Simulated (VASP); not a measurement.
Input of a VASP 6.6.1 run:

Contents of INCAR:

```
SYSTEM = Be4Si3N8
  PREC = Accurate
  ENCUT = 520
  EDIFF = 1E-7
  ISMEAR = -1
  SIGMA = 0.1
  LREAL = Auto
  LASPH = .True.
  NELM = 100
  ALGO = Fast
  ISIF = 2
  LWAVE = .False.
  LCHARG = .True.
  GGA = PE
  LELF = .True.
  LVHAR = .True.
  NBANDS = 43
```

File KPOINTS:

```
Automatic mesh
0
Gamma
  4 3 4
  0 0 0.5
```

File POSCAR:

```
Be4Si3N8
1.0
    5.0357080000     -0.1280250000     -0.0023710000
   -0.1478320000      5.6276630000     -0.0956700000
   -0.0022260000     -0.0778080000      4.6621780000
N Be Si
8 4 3
Direct
    0.1021300000      0.1447200000      0.3678330000
    0.9115850000      0.8798720000      0.8601780000
    0.4362540000      0.6342550000      0.8715870000
    0.5774430000      0.3741790000      0.3832070000
    0.0811040000      0.6246030000      0.3919810000
    0.9164670000      0.3659290000      0.8815140000
    0.4214470000      0.1278520000      0.8874980000
    0.5891230000      0.8878820000      0.3771120000
    0.1030290000      0.6239470000      0.0097530000
    0.9254810000      0.3797810000      0.4659620000
    0.4255910000      0.1354100000      0.5057340000
    0.5729810000      0.8795350000      0.0007740000
    0.0834310000      0.1298290000      0.9811180000
    0.9278300000      0.8500720000      0.5086690000
    0.4107350000      0.6244120000      0.5131750000
```

Potentials or basis: VASP PAW PBE potentials, release 64 (N, Be, Si).

Launch:

```bash
$ cat potpaw_PBE.64/N/POTCAR potpaw_PBE.64/Be/POTCAR potpaw_PBE.64/Si/POTCAR > POTCAR
$ mpirun -np 1 vasp_std > vasp.out
```

Problem. What does it give for the largest force?

Solution. 7.210 eV/Å.

Problem. Predict the band gap on the k mesh.

Solution. None (metal or under the smearing width).

Stress tensor (GPa, compression positive):
```
-1.62  0.79 -1.62
 0.79 13.39  5.72
-1.62  5.72  4.76
```

Caveat: the k mesh is coarse (spacing up to 0.37 Å⁻¹), so the values aren't converged.

Time and hardware: the PBE single point behind this (15 atoms in its input) took 1.7 min of wall time on one MPI rank of Intel Xeon 6975P-C (Granite Rapids). The host was shared with other jobs.
